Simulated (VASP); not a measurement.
# Mg2P2O7 (P1) in VASP: single point with r2SCAN

Aim: the single point of Mg2P2O7 with r2SCAN.

Everything below comes from runs of VASP 6.6.1. Logs are shortened: lines on timing, memory, paths and dates and some standing lists are left out, and cuts for length are marked.

## Step 1: The cell of the first run

The typed cell holds 11 atoms: a = 5.310 Å, b = 5.209 Å, c = 4.448 Å, α = 82.92°, β = 79.11°, γ = 106.38°.

## Step 2: Single point, r2SCAN

POSCAR

```
Mg2P2O7
1.0
    3.1918296200      4.2415055200     -0.1162103400
    3.1105027300     -4.1777597000      0.0467132000
    1.1122971500      0.0968524900     -4.3058976200
O Mg P
7 2 2
Direct
    0.0055970000      0.9979340000      0.0059660000
    0.4080760000      0.0787820000      0.2745660000
    0.9271650000      0.6125010000      0.6997790000
    0.6422090000      0.9647820000      0.7175800000
    0.0657730000      0.3812690000      0.3065460000
    0.4051540000      0.3982050000      0.7862870000
    0.5935860000      0.5961030000      0.2592160000
    0.3172320000      0.7053290000      0.4957660000
    0.6861470000      0.2879150000      0.4947580000
    0.2139090000      0.2235770000      0.1334730000
    0.7836620000      0.7839130000      0.8961780000
```

INCAR.step1

```
  ALGO = Normal
  EDIFF = 1E-5
  ENCUT = 660
  GGA = PE
  GGA_COMPAT = F
  ISMEAR = -1
  LASPH = T
  LCHARG = F
  LREAL = F
  LWAVE = T
  NBANDS = 47
  NELM = 120
  PREC = Accurate
  SIGMA = 0.1
```

INCAR.step2

```
  ALGO = Normal
  EDIFF = 1E-6
  ENCUT = 660
  GGA_COMPAT = F
  ISIF = 2
  ISMEAR = -1
  ISTART = 1
  LASPH = T
  LCHARG = F
  LMIXTAU = T
  LREAL = F
  LWAVE = F
  METAGGA = R2SCAN
  NBANDS = 47
  NELM = 120
  PREC = Accurate
  SIGMA = 0.1
```

KPOINTS

```
k-points
0
Gamma
  4 4 4
```

Potentials or basis: VASP PAW PBE potentials, release 64 (O, Mg_sv, P).

Command:

```
$ cat potpaw_PBE.64/O/POTCAR potpaw_PBE.64/Mg_sv/POTCAR potpaw_PBE.64/P/POTCAR > POTCAR
$ cp INCAR.step1 INCAR
$ mpirun -np 1 vasp_std > vasp.out
$ cp INCAR.step2 INCAR
$ mpirun -np 1 vasp_std > vasp.out
```

OUTCAR:

```text
EDIFF = 1E-6
   ENCUT = 660
   ISIF = 2
   ISMEAR = -1
   ISTART = 1
   LASPH = T
   LREAL = F
   METAGGA = R2SCAN
   NELM = 120
   PREC = Accurate

 ion  position               nearest neighbor table
   1  0.006  0.998  0.006-  11 1.58  10 1.61
   2  0.408  0.079  0.275-  10 1.61   8 1.95   9 2.06
   3  0.927  0.613  0.700-  11 1.57   8 1.99
   4  0.642  0.965  0.718-  11 1.59   9 1.77
   5  0.066  0.381  0.307-  10 1.48   9 1.93
   6  0.405  0.398  0.786-  10 1.67   9 2.04
   7  0.594  0.596  0.259-  11 1.74   8 1.90   9 2.04
   8  0.317  0.705  0.496-   7 1.90   2 1.95   3 1.99
   9  0.686  0.288  0.495-   4 1.77   5 1.93   7 2.04   6 2.04   2 2.06
  10  0.214  0.224  0.133-   5 1.48   2 1.61   1 1.61   6 1.67
  11  0.784  0.784  0.896-   3 1.57   1 1.58   4 1.59   7 1.74

  LATTYP: Found a triclinic cell.
 ALAT       =     5.3095809856
 B/A-ratio  =     1.5860449620
 C/A-ratio  =     2.3023484354
 COS(alpha) =     0.0049901295
 COS(beta)  =     0.5596838091
 COS(gamma) =     0.8048821129

  Lattice vectors:

 A1 = (   3.1918296200,   4.2415055200,  -0.1162103400)
 A2 = (   0.0813268900,   8.4192652200,  -0.1629235400)
 A3 = (  11.4923675500,   0.0306391500,   4.1669033400)

Analysis of symmetry for initial positions (statically):
=====================================================================
 Subroutine PRICEL returns:
 Original cell was already a primitive cell.

 Routine SETGRP: Setting up the symmetry group for a
 triclinic supercell.

 Subroutine GETGRP returns: Found  1 space group operations
 (whereof  1 operations were pure point group operations)
 out of a pool of  2 trial point group operations.

The static configuration has the point symmetry C_1 .

Analysis of symmetry for dynamics (positions and initial velocities):
=====================================================================
 Subroutine PRICEL returns:
 Original cell was already a primitive cell.

 Routine SETGRP: Setting up the symmetry group for a
 triclinic supercell.

 Subroutine GETGRP returns: Found  1 space group operations
 (whereof  1 operations were pure point group operations)
 out of a pool of  2 trial point group operations.

The dynamic configuration has the point symmetry C_1 .

 Subroutine INISYM returns: Found  1 space group operations
 (whereof  1 operations are pure point group operations),
 and found     1 'primitive' translations

----------------------------------------------------------------------------------------

                                     Primitive cell

  volume of cell :     113.8574

  direct lattice vectors                    reciprocal lattice vectors
     3.191829620  4.241505520 -0.116210340     0.157956210  0.118090408  0.043459369
     3.110502730 -4.177759700  0.046713200     0.160307854 -0.119574422  0.038721053
     1.112297150  0.096852490 -4.305897620    -0.002523899 -0.004484322 -0.232992452

  length of vectors
     5.309580986  5.208750855  4.448296266     0.201951047  0.203705597  0.233049269

  position of ions in fractional coordinates (direct lattice)
     0.005597000  0.997934000  0.005966000
     0.408076000  0.078782000  0.274566000
     0.927165000  0.612501000  0.699779000
     0.642209000  0.964782000  0.717580000
     0.065773000  0.381269000  0.306546000
     0.405154000  0.398205000  0.786287000
     0.593586000  0.596103000  0.259216000
     0.317232000  0.705329000  0.495766000
     0.686147000  0.287915000  0.494758000
     0.213909000  0.223577000  0.133473000
     0.783662000  0.783913000  0.896178000

  ion indices of the primitive-cell ions
   primitive index   ion index
                 1           1
                 2           2
                 3           3
                 4           4
                 5           5
                 6           6
                 7           7
                 8           8
                 9           9
                10          10
                11          11

----------------------------------------------------------------------------------------

 KPOINTS: k-points

Automatic generation of k-mesh.
 Grid dimensions read from file:
 generate k-points for:    4    4    4

 Generating k-lattice:

  Cartesian coordinates                     Fractional coordinates (reciprocal lattice)
     0.039489052  0.029522602  0.010864842     0.250000000  0.000000000  0.000000000
     0.040076963 -0.029893605  0.009680263    -0.000000000  0.250000000  0.000000000
    -0.000630975 -0.001121080 -0.058248113     0.000000000 -0.000000000  0.250000000

  Length of vectors
     0.050487762  0.050926399  0.058262317

  Shift w.r.t. Gamma in fractional coordinates (k-lattice)
     0.000000000  0.000000000  0.000000000

 Subroutine IBZKPT returns following result:
 ===========================================

 Found     36 irreducible k-points:

 Following reciprocal coordinates:
            Coordinates               Weight
  0.000000  0.000000  0.000000      1.000000
  0.250000 -0.000000  0.000000      2.000000
  0.500000 -0.000000  0.000000      1.000000
 -0.000000  0.250000 -0.000000      2.000000
  0.250000  0.250000  0.000000      2.000000
  0.500000  0.250000  0.000000      2.000000
[... 16 lines left out ...]
 -0.000000 -0.250000  0.250000      2.000000
  0.250000 -0.250000  0.250000      2.000000
 [... further k-points ...]
   k-points           NKPTS =     36   k-points in BZ     NKDIM =     36   number of bands    NBANDS=     47
   number of dos      NEDOS =    301   number of ions     NIONS =     11
   total plane-waves  NPLWV =  92160
   dimension x,y,z NGX =    48 NGY =   48 NGZ =   40
   dimension x,y,z NGXF=    96 NGYF=   96 NGZF=   80
   ions per type =               7   2   2
   NGX,Y,Z   is equivalent  to a cutoff of  15.03, 15.32, 14.95 a.u.
   NGXF,Y,Z  is equivalent  to a cutoff of  30.06, 30.64, 29.90 a.u.
 SYSTEM =  unknown system
   PREC   = accura    normal or accurate (medium, high low for compatibility)
   ISTART =      1    job   : 0-new  1-cont  2-samecut
   ICHARG =      0    charge: 1-file 2-atom 10-const
   ISPIN  =      1    spin polarized calculation?
   LNONCOLLINEAR =      F non collinear calculations
   LSORBIT =      F    spin-orbit coupling
   LASPH  =      T    aspherical Exc in radial PAW
   ENCUT  =  660.0 eV  48.51 Ry    6.96 a.u.  11.12 10.91  9.32*2*pi/ulx,y,z
   NELM   =    120;   NELMIN=  2; NELMDL=  0     # of ELM steps
   EDIFF  = 0.1E-05   stopping-criterion for ELM
   LREAL  =      F    real-space projection
   EDIFFG = 0.1E-04   stopping-criterion for IOM
   NSW    =      0    number of steps for IOM
   IBRION =     -1    ionic relax: 0-MD 1-quasi-New 2-CG
   NFREE  =      0    steps in history (QN), initial steepest desc. (CG)
   ISIF   =      2    stress and relaxation
   ISYM   =      2    0-nonsym 1-usesym 2-fastsym
   POTIM  = 0.5000    time-step for ionic-motion
   TEBEG  =    0.0;   TEEND  =   0.0 temperature during run
   PSTRESS=    0.0 pullay stress
   NELECT =      72.0000    total number of electrons
   NUPDOWN=      -1.0000    fix difference up-down
   EMIN   =  10.00;   EMAX   =-10.00  energy-range for DOS
   EFERMI =   0.00;   METHOD = LEGACY
   ISMEAR =    -1;   SIGMA  =   0.10  broadening in eV -4-tet -1-fermi 0-gaus
   EFERMI_NEDOS =   21; number of points for ismear=-14 and -15
   IALGO  =     38    algorithm
   IMIX   =      4    mixing-type and parameters
     AMIX     =   0.40;   BMIX     =  1.00
     AMIX_MAG =   1.60;   BMIX_MAG =  1.00
  volume/ion in A,a.u.               =      10.35        69.85
  Fermi-wavevector in a.u.,A,eV,Ry     =   1.405180  2.655405 26.865119  1.974531
  Thomas-Fermi vector in A             =   2.527667
   LORBIT       =      0    0 simple, 1 ext, 2 COOP (PROOUT), +10 PAW based schemes
   METAGGA = R2SCAN    functional components
   LHFCALC =     F    Hartree Fock is set to
   AEXX    =    0.0000 exact exchange contribution
   IVDW    =     0    specifies the selected vdW correction
   LEPSILON=     F    determine dielectric tensor
   LRPA    =     F    only Hartree local field effects (RPA)
 non-spin polarized calculation
  energy-cutoff  :      660.00
  volume of cell :      113.86
 maximum number of plane-waves:      4408
 NGX is ok and might be reduce to    48
   NGX = 23   NGY = 21   NGZ = 19

 number of electron      71.9999999 magnetization

 Free energy of the ion-electron system (eV)
  ---------------------------------------------------
  ext. energy  EPLUGINS =         0.00000000
  ---------------------------------------------------
  free energy    TOTEN  =       -96.25381768 eV

  energy without entropy =      -96.25381768  energy(sigma->0) =      -96.25381768

 E-fermi :   5.2465     XC(G=0): -11.1402

 val. band max:        2.8418529229   @ k =   0.0000  -0.0000   0.5000
 cond. band min:       7.8181876990   @ k =   0.0000   0.0000   0.0000
 fundamental gap:      4.9763347762
 Fermi energy:         5.2464728643

 k-point     1 :       0.0000    0.0000    0.0000
  band No.  band energies     occupation
      1     -72.5158      2.00000
      2     -72.0065      2.00000
      3     -37.7008      2.00000
      4     -37.6284      2.00000
      5     -37.6164      2.00000
      6     -37.1659      2.00000
[... 39 lines left out ...]
     46      14.4985      0.00000
     47      15.7153      0.00000

 k-point     2 :       0.2500   -0.0000    0.0000
  band No.  band energies     occupation
      1     -72.5158      2.00000
      2     -72.0065      2.00000
      3     -37.7008      2.00000
      4     -37.6283      2.00000
      5     -37.6164      2.00000
      6     -37.1660      2.00000
[... 39 lines left out ...]
     46      14.7104      0.00000
     47      15.5889      0.00000

 k-point     3 :       0.5000   -0.0000    0.0000
  band No.  band energies     occupation
      1     -72.5158      2.00000
      2     -72.0065      2.00000
      3     -37.7008      2.00000
      4     -37.6283      2.00000
      5     -37.6166      2.00000
      6     -37.1660      2.00000
[... 39 lines left out ...]
     46      14.8743      0.00000
     47      15.1158      0.00000

 k-point     4 :      -0.0000    0.2500   -0.0000
  band No.  band energies     occupation
      1     -72.5158      2.00000
      2     -72.0065      2.00000
      3     -37.7008      2.00000
      4     -37.6283      2.00000
      5     -37.6164      2.00000
      6     -37.1660      2.00000
[... 939 lines left out ...]
     46      14.4189      0.00000
     47      14.8183      0.00000

 k-point    23 :      -0.0000   -0.2500    0.2500
  band No.  band energies     occupation
      1     -72.5158      2.00000
      2     -72.0065      2.00000
      3     -37.7008      2.00000
      4     -37.6283      2.00000
      5     -37.6164      2.00000
      6     -37.1660      2.00000
[... 39 lines left out ...]
     46      14.6829      0.00000
     47      15.2270      0.00000

 k-point    24 :       0.2500   -0.2500    0.2500
  band No.  band energies     occupation
      1     -72.5158      2.00000
      2     -72.0065      2.00000
      3     -37.7009      2.00000
      4     -37.6284      2.00000
      5     -37.6164      2.00000
      6     -37.1660      2.00000
[... 39 lines left out ...]
     46      14.1030      0.00000
     47      14.9987      0.00000

 [... further k-points ...]

------------------------ aborting loop because EDIFF is reached ----------------------------------------

  FORCE on cell =-STRESS in cart. coord.  units (eV):
  Direction    XX          YY          ZZ          XY          YZ          ZX
  --------------------------------------------------------------------------------------
  -------------------------------------------------------------------------------------
  Total        0.9092527     -4.3205332     -6.4509410     -2.0607877      3.7078197     -1.0671161
  in kB       12.7948144    -60.7976394    -90.7762919    -28.9989729     52.1756638    -15.0162339
  external PRESSURE =     -46.2597056 kB  Pullay stress =       0.0000000 kB

 VOLUME and BASIS-vectors are now :
 -----------------------------------------------------------------------------
  energy-cutoff  :      660.00
  volume of cell :      113.86
      direct lattice vectors                 reciprocal lattice vectors
     3.191829620  4.241505520 -0.116210340     0.157956210  0.118090408  0.043459369
     3.110502730 -4.177759700  0.046713200     0.160307854 -0.119574422  0.038721053
     1.112297150  0.096852490 -4.305897620    -0.002523899 -0.004484322 -0.232992452

 POSITION                                       TOTAL-FORCE (eV/Angst)
 -----------------------------------------------------------------------------------
      3.12858     -4.14481      0.02028         0.563259      0.310912     -0.707503
      1.85296      1.42832     -1.22600        -1.681368     -3.436816      0.478723
      5.64290      1.44147     -3.09231         1.234092     -2.749291     -2.024481
      5.84894     -1.23719     -3.11939        -1.908686      4.865079     -2.881938
      1.73684     -1.28418     -1.30979         0.079435      0.473709      0.086504
      3.40639      0.13101     -3.41415        -2.029462     -1.156714     -4.039877
      4.03713      0.05243     -1.15729         2.969661      0.182105      5.993974
      3.75792     -1.55314     -2.13864        -0.439896      0.582498     -1.092380
      3.63594      1.75538     -2.19667         1.348414     -3.066671      0.574975
      1.52666     -0.01383     -0.58914         2.324012      4.385291      5.716994
      5.93650      0.13570     -3.91330        -2.459459     -0.390101     -2.104992
 -----------------------------------------------------------------------------------
    total drift:                               -0.032371     -0.004158      0.016878

  FREE ENERGIE OF THE ION-ELECTRON SYSTEM (eV)
  ---------------------------------------------------
  free  energy   TOTEN  =       -96.2538176849 eV

  energy  without entropy=      -96.2538176849  energy(sigma->0) =      -96.25381768
```

Run time: 13 min. Hardware: 1 thread of Intel Xeon Platinum 8488C (Sapphire Rapids), shared host; peak memory 0.45 GiB.

Results:

```yaml
Free_energy: -96.2538 eV
Pressure: -4.6 GPa
Largest_force: 7.571 eV/Å
Band_gap_on_the_k_mesh: 4.98 eV (least direct gap 5.10 eV)
```

Forces on the atoms (eV/Å):
```
O    0.563  0.311 -0.708
O   -1.681 -3.437  0.479
O    1.234 -2.749 -2.024
O   -1.909  4.865 -2.882
O    0.079  0.474  0.087
O   -2.029 -1.157 -4.040
O    2.970  0.182  5.994
Mg  -0.440  0.582 -1.092
Mg   1.348 -3.067  0.575
P    2.324  4.385  5.717
P   -2.459 -0.390 -2.105
```

Levels at points of the mesh, in eV from the valence-band top:
```
           k point  band 33  band 34  band 35  band 36  band 37  band 38  band 39  band 40
(0.00, 0.00, 0.00)    -1.38    -1.20    -0.90    -0.12     4.98     7.14     8.34     8.50
(0.50, 0.00, 0.00)    -1.46    -1.21    -0.71    -0.38     6.28     7.15     8.23     8.49
(0.00, 0.50, 0.00)    -1.43    -1.11    -0.72    -0.39     6.18     7.17     8.18     8.51
(0.50, 0.50, 0.00)    -1.63    -1.41    -1.18    -0.30     6.42     6.86     8.40     8.77
(0.00, 0.00, 0.50)    -1.14    -0.93    -0.65     0.00     6.81     7.03     8.45     8.98
(0.50, 0.00, 0.50)    -1.15    -1.02    -0.71    -0.40     6.80     7.26     8.43     8.76
(0.00, 0.50, 0.50)    -1.16    -1.01    -0.73    -0.40     6.80     7.34     8.24     8.69
(0.50, 0.50, 0.50)    -1.35    -1.16    -0.75    -0.03     6.68     7.18     8.50     8.83
```

Caveat: the stress differs along the axes, from -9 to 1 GPa; the PAW data sets were made with another functional, which shifts forces and pressure a little. A k mesh can miss the band edges.
